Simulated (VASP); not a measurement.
Level of theory: PBE GGA with D3 dispersion (Becke-Johnson damping), VASP's PBE PAW potentials (set 64) (plane waves; VASP).

The input files of a VASP run:

### POSCAR
```
MoS2 on Au
1
    8.3605740000     0.0000000000     0.0000000000
   -4.1802870000     7.2404690000     0.0000000000
    0.0000000000     0.0000000000    28.1401670000
Au Mo S
36 7 14
Direct
  0.0000831102   0.9999912806   0.2568863977
  0.2222220000   0.1111110000   0.3481422927
  0.1117614114   0.2227424963   0.4375237845
  0.9995502979   0.0019185917   0.5277723844
  0.9999989181   0.3332789342   0.2570543351
  0.2219049917   0.4441739586   0.3480570911
  0.1108680608   0.5559997817   0.4362954366
  0.0005727652   0.3344316959   0.5264042154
  0.0000540658   0.6667199839   0.2570543351
  0.2223887221   0.7782050393   0.3480600972
  0.1105905037   0.8890189151   0.4375237845
  0.9989013041   0.6661410693   0.5264042154
  0.3333417194   0.0000918296   0.2568863977
  0.5556029670   0.1114280083   0.3480570911
  0.4443140849   0.2215715886   0.4375237845
  0.3314144083   0.9976317062   0.5277723844
  0.3332411704   0.3332498898   0.2568863977
  0.5551289607   0.4441836828   0.3480600972
  0.4442053546   0.5551435257   0.4365355109
  0.3357012938   0.3337827021   0.5277723844
  0.3332742449   0.6665146744   0.2573270236
  0.5555560000   0.7777780000   0.3482681417
  0.4442701711   0.8891276454   0.4365355109
  0.3333856084   0.6652937450   0.5255564226
  0.6665734295   0.0000587551   0.2573270236
  0.8891493172   0.1109442779   0.3480600972
  0.7784647209   0.2224649392   0.4362954366
  0.6652411366   0.9999473916   0.5255564226
  0.6666140161   0.3333340819   0.2570543351
  0.8888890000   0.4444440000   0.3477540199
  0.7773342183   0.5548692791   0.4362954366
  0.6671929307   0.3327602348   0.5264042154
  0.6668193256   0.6667605705   0.2573270236
  0.8891590414   0.7777310330   0.3480570911
  0.7781904743   0.8890628289   0.4365355109
  0.6680402550   0.6680928634   0.5255564226
  0.4606524819   0.1592947174   0.6769330884
  0.6029024854   0.5874113833   0.6769754720
  0.7459226167   0.0154911021   0.6769754720
  0.8888890000   0.4444440000   0.6770672086
  0.0319752355   0.8726805181   0.6769330884
  0.1740382826   0.3013577645   0.6769330884
  0.3178418979   0.7304315146   0.6769754720
  0.4123949598   0.3497033687   0.7325761423
  0.4110098310   0.3491455342   0.6215832344
  0.5555560000   0.7777780000   0.7322859397
  0.5555560000   0.7777780000   0.6214079952
  0.6981632723   0.2059406994   0.7326580524
  0.6982428053   0.2081519435   0.6215034454
  0.8411114271   0.6351707277   0.7326580524
  0.8432431382   0.6350911947   0.6215034454
  0.9836296313   0.0626915911   0.7325761423
  0.9841874658   0.0618642968   0.6215832344
  0.1273923006   0.4922215729   0.7326580524
  0.1251810565   0.4900898618   0.6215034454
  0.2706414089   0.9209380402   0.7325761423
  0.2714687032   0.9223231690   0.6215832344
```

### INCAR
```
# general
SYSTEM =MoS2 on Au
PREC   =Normal
ENCUT  =350
LREAL  =Auto
LASPH  =T
SYMPREC=1E-4

# electronic loop
EDIFF  =1E-6
NELM   =100
NELMIN =4
ALGO   =Normal
LMAXMIX=6

# smearing
ISMEAR =1
SIGMA  =0.1

# functional
GGA    =PE
IVDW   =12

# output
LWAVE  =F
LCHARG =F
LORBIT =11
LVHAR  =T

# other
LDIPOL =T
IDIPOL =3
DIPOL  =0.5 0.5 0.5
```

File KPOINTS:
```
kpoints
0
gamma
 4 4 1
```

POTCAR, in this order: Au Mo S (PBE.64 set). Program: vasp_std. Read from the step before: WAVECAR.

What VASP printed:

File OSZICAR:
```
       N       E                     dE             d eps       ncg     rms          rms(c)
DAV:   1    -0.261690079010E+03   -0.26169E+03   -0.70281E-04  3743   0.246E-01    0.110E-01
DAV:   2    -0.261700144510E+03   -0.10066E-01   -0.12675E-02  3871   0.112E+00    0.429E-01
DAV:   3    -0.261689189843E+03    0.10955E-01   -0.80034E-03  3975   0.859E-01    0.270E-02
DAV:   4    -0.261689238556E+03   -0.48713E-04   -0.30323E-04  2831   0.256E-02    0.108E-02
DAV:   5    -0.261689237531E+03    0.10246E-05   -0.10534E-05  2712   0.123E-02    0.511E-03
DAV:   6    -0.261689237633E+03   -0.10149E-06   -0.30540E-06  2184   0.479E-03
   1 F= -.29082590E+03 E0= -.29081988E+03  d E =-.180425E-01
```

File OUTCAR:
```
------------------------ aborting loop because EDIFF is reached ----------------------------------------
 Edisp (eV)  -29.13666
  FORCE on cell =-STRESS in cart. coord.  units (eV):
  Direction    XX          YY          ZZ          XY          YZ          ZX
  --------------------------------------------------------------------------------------
  Total      10.18476    10.18476     7.64639     0.00000    -0.00000     0.00000
  in kB       9.57926     9.57925     7.19180     0.00000    -0.00000     0.00000
  external pressure =        8.78 kB  Pullay stress =        0.00 kB
  volume of cell :     1703.45
      direct lattice vectors                 reciprocal lattice vectors
     8.360574000  0.000000000  0.000000000     0.119609012  0.069056300  0.000000000
    -4.180287000  7.240469000  0.000000000     0.000000000  0.138112600  0.000000000
     0.000000000  0.000000000 28.140167000     0.000000000  0.000000000  0.035536392
 POSITION                                       TOTAL-FORCE (eV/Angst)
 -----------------------------------------------------------------------------------
     -4.17956      7.24041      7.22883         0.000631      0.000140     -0.071277
      1.39343      0.80450      9.79678         0.000000     -0.000000      0.009499
      0.00326      1.61276     12.31199         0.005435     -0.003688      0.008111
      8.34879      0.01389     14.85160         0.003097     -0.009931     -0.011183
      6.96736      2.41310      7.23355         0.000203      0.000741     -0.062777
     -0.00152      3.21603      9.79438         0.005709     -0.008777     -0.022440
     -1.39732      4.02570     12.27743        -0.000895     -0.000524     -0.040839
     -1.39323      2.42144     14.81310        -0.008039     -0.009664     -0.013582
     -2.78663      4.82737      7.23355        -0.000743     -0.000195     -0.062777
     -1.39382      5.63457      9.79447        -0.007908      0.008011     -0.025043
     -2.79175      6.43691     12.31199         0.000476      0.006551      0.008111
      5.56673      4.82317     14.81310         0.012389     -0.002130     -0.013582
      2.78654      0.00066      7.22883        -0.000437      0.000476     -0.071277
      4.17936      0.80679      9.79438        -0.010456     -0.000556     -0.022440
      2.78849      1.60428     12.31199        -0.005911     -0.002863      0.008111
     -1.39957      7.22332     14.85160         0.007052      0.007648     -0.011183
      1.39301      2.41289      7.22883        -0.000194     -0.000616     -0.071277
      2.78438      3.21610      9.79447        -0.002984     -0.010854     -0.025043
      1.39315      4.01950     12.28418         0.001371     -0.007041     -0.035590
      1.41135      2.41674     14.85160        -0.010149      0.002283     -0.011183
      0.00014      4.82588      7.24123        -0.000879      0.000158     -0.053992
      1.39343      5.63148      9.80032         0.000000     -0.000000     -0.029496
     -0.00246      6.43770     12.28418        -0.006783      0.002333     -0.035590
      0.00618      4.81704     14.78925        -0.001835      0.002040     -0.034797
      5.57269      0.00043      7.24123         0.000576      0.000682     -0.053992
      6.97002      0.80329      9.79447         0.010892      0.002843     -0.025043
      5.57844      1.61075     12.27743        -0.000006      0.001038     -0.040839
      1.38173      7.24009     14.78925         0.002684      0.000569     -0.034797
      4.17984      2.41350      7.23355         0.000541     -0.000546     -0.062777
      5.57372      3.21798      9.78586         0.000000     -0.000000     -0.048331
      4.17945      4.01751     12.27743         0.000902     -0.000513     -0.040839
      4.18708      2.40934     14.81310        -0.004350      0.011794     -0.013582
      2.78774      4.82766      7.24123         0.000303     -0.000840     -0.053992
      4.18274      5.63114      9.79438         0.004747      0.009333     -0.022440
      2.78958      6.43723     12.28418         0.005412      0.004708     -0.035590
      2.79238      4.83731     14.78925        -0.000849     -0.002609     -0.034797
      3.18542      1.15337     19.04901        -0.044417      0.059051      0.193397
      2.58506      4.25313     19.05020         0.085967     -0.015864      0.010419
      6.17158      0.11216     19.05020        -0.029245      0.082382      0.010419
      5.57372      3.21798     19.05278         0.000000     -0.000000      0.174907
     -3.38072      6.31862     19.04901         0.073348      0.008941      0.193397
      0.19530      2.18197     19.04901        -0.028931     -0.067991      0.193397
     -0.39607      5.28867     19.05020        -0.056722     -0.066517      0.010419
      1.98600      2.53202     20.61481         0.012361     -0.028272      0.035760
      1.97675      2.52798     17.49146         0.021398      0.012913     -0.003917
      1.39343      5.63148     20.60665         0.000000     -0.000000      0.171181
      1.39343      5.63148     17.48652        -0.000000     -0.000000      0.001336
      4.97615      1.49111     20.61712         0.013330      0.005377      0.032951
      4.96758      1.50712     17.48921         0.033226     -0.040858      0.001768
      4.37698      4.59893     20.61712        -0.002008     -0.014233      0.032951
      4.39513      4.59836     17.48921        -0.051997     -0.008346      0.001768
      7.96164      0.45392     20.61481         0.018304      0.024841      0.035760
      7.96976      0.44793     17.49146        -0.021882      0.012074     -0.003917
     -0.99255      3.56392     20.61712        -0.011322      0.008856      0.032951
     -1.00213      3.54848     17.48921         0.018771      0.049204      0.001768
     -1.58707      6.66802     20.61481        -0.030665      0.003431      0.035760
     -1.58594      6.67805     17.49146         0.000484     -0.024988     -0.003917
 -----------------------------------------------------------------------------------
    total drift:                               -0.026873     -0.010301     -0.021165
  FREE ENERGIE OF THE ION-ELECTRON SYSTEM (eV)
  ---------------------------------------------------
  free  energy   TOTEN  =      -290.8258980984 eV

  energy  without entropy=     -290.8078555991  energy(sigma->0) =     -290.81988393

 total charge

# of ion       s       p       d       tot
------------------------------------------
    1        0.582   0.301   8.749   9.632
    2        0.552   0.354   8.767   9.673
    3        0.548   0.362   8.768   9.678
    4        0.573   0.343   8.750   9.665
    5        0.582   0.302   8.749   9.633
    6        0.552   0.356   8.767   9.676
    7        0.555   0.363   8.768   9.686
    8        0.581   0.324   8.760   9.665
    9        0.582   0.302   8.749   9.633
   10        0.552   0.357   8.767   9.676
   11        0.548   0.362   8.768   9.678
   12        0.581   0.324   8.760   9.665
   13        0.582   0.301   8.749   9.632
   14        0.552   0.356   8.767   9.676
   15        0.548   0.362   8.768   9.678
   16        0.573   0.343   8.750   9.665
   17        0.582   0.301   8.749   9.632
   18        0.552   0.357   8.767   9.676
   19        0.553   0.363   8.767   9.684
   20        0.573   0.343   8.750   9.665
   21        0.581   0.302   8.749   9.632
   22        0.551   0.358   8.767   9.676
   23        0.553   0.363   8.767   9.684
   24        0.582   0.319   8.764   9.664
   25        0.581   0.302   8.749   9.632
   26        0.552   0.357   8.767   9.676
...
```
(Selected blocks of OUTCAR.)

### OUTCAR
```
 val. band max:        2.6560314670   @ k =   0.2500   0.2500   0.0000

 cond. band min:       2.7178119821   @ k =   0.2500   0.2500   0.0000


 Fermi energy:         2.6589365748

 k-point     1 :       0.0000    0.0000    0.0000
  band No.  band energies     occupation
      1     -12.7432      2.00000
      2     -11.5166      2.00000
      3     -11.2557      2.00000
      4     -11.2555      2.00000
      5     -11.2256      2.00000
      6     -11.1715      2.00000
      7     -11.1602      2.00000
      8     -11.1602      2.00000
      9     -10.7140      2.00000
     10     -10.7138      2.00000
     11     -10.7082      2.00000
     12     -10.6969      2.00000
     13     -10.6857      2.00000
     14     -10.6857      2.00000
     15      -7.0758      2.00000
     16      -6.1111      2.00000
     17      -5.4139      2.00000
     18      -5.0324      2.00000
     19      -4.7396      2.00000
     20      -4.7395      2.00000
     21      -4.7395      2.00000
     22      -4.7319      2.00000
     23      -4.7319      2.00000
     24      -4.7318      2.00000
     25      -4.3996      2.00000
     26      -4.3963      2.00000
     27      -4.3962      2.00000
     28      -4.3884      2.00000
     29      -4.3864      2.00000
     30      -4.3864      2.00000
     31      -4.3605      2.00000
     32      -4.1735      2.00000
     33      -4.1561      2.00000
     34      -4.1561      2.00000
     35      -4.1492      2.00000
     36      -4.1492      2.00000
     37      -4.1316      2.00000
     38      -3.8794      2.00000
     39      -3.8710      2.00000
     40      -3.8710      2.00000
     41      -3.8576      2.00000
     42      -3.8575      2.00000
     43      -3.8557      2.00000
     44      -3.7096      2.00000
     45      -3.7096      2.00000
     46      -3.7074      2.00000
     47      -3.7044      2.00000
     48      -3.7036      2.00000
     49      -3.7036      2.00000
     50      -3.6062      2.00000
     51      -3.6062      2.00000
...
```

This is a static run at fixed atoms and cell: its electronic loop converged, but forces of up to 0.21 eV/Å remain, so the structure isn't fully relaxed. The stack is a metal, and the space between the printed band edges comes from the coarse k-mesh, not from a band gap.  Unless said otherwise, spin-orbit coupling is left out, though it shifts the bands of the heavy elements here.

The cell is a stack of two materials on one in-plane lattice, for which the gold is compressed in plane to fit the MoS2.
